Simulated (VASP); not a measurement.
OSZICAR of a VASP run on Ni (fcc):

OSZICAR:
```
       N       E                     dE             d eps       ncg     rms          rms(c)
DAV:   1     0.185507725730E+02    0.18551E+02   -0.43429E+03 23212   0.123E+03
DAV:   2    -0.611370294744E+01   -0.24664E+02   -0.23883E+02 22527   0.150E+02
DAV:   3    -0.643577144475E+01   -0.32207E+00   -0.32131E+00 25200   0.222E+01
DAV:   4    -0.643872763022E+01   -0.29562E-02   -0.29558E-02 25043   0.188E+00
DAV:   5    -0.643880596704E+01   -0.78337E-04   -0.78335E-04 25238   0.257E-01    0.937E+00
DAV:   6    -0.581610555234E+01    0.62270E+00   -0.18309E+01 23521   0.680E+01    0.634E+00
DAV:   7    -0.541326165300E+01    0.40284E+00   -0.35264E+00 23613   0.274E+01    0.157E+00
DAV:   8    -0.539768105876E+01    0.15581E-01   -0.25272E-02 32812   0.185E+00    0.463E-01
DAV:   9    -0.539578415358E+01    0.18969E-02   -0.24475E-03 33304   0.401E-01    0.698E-02
DAV:  10    -0.539579603866E+01   -0.11885E-04   -0.17174E-05 23548   0.634E-02    0.260E-02
DAV:  11    -0.539579599456E+01    0.44107E-07   -0.21288E-06 14094   0.143E-02
   1 F= -.53957960E+01 E0= -.53948330E+01  d E =-.288899E-02  mag=     0.0008
```

**Question.** Which electronic solver shows in the log?

**Answer.** It is blocked Davidson (ALGO = Normal, or the opening steps of other solvers). The INCAR had ALGO = Normal.

**Question.** How was spin treated?

**Answer.** Collinear spin (ISPIN = 2): the summary line carries one mag value, 0.00 μB in the cell.

**Question.** Can the final energy be trusted as converged?

**Answer.** Self-consistency was reached, but on the non-magnetic state, since the starting moment was zero. Nickel's ground state is ferromagnetic, so this is not its ground-state energy. It stopped with EDIFF = 1E-6, NELM = 100 (PBE GGA, plane waves, VASP's PBE PAW potentials (set 64)).

The compound is Ni in the fcc structure. The cell was not relaxed at this level and is slightly strained, from cubic to face-centred orthorhombic. The run is one of a series of settings (MAGMOM = 0 against the base run), some of them coarse on purpose.
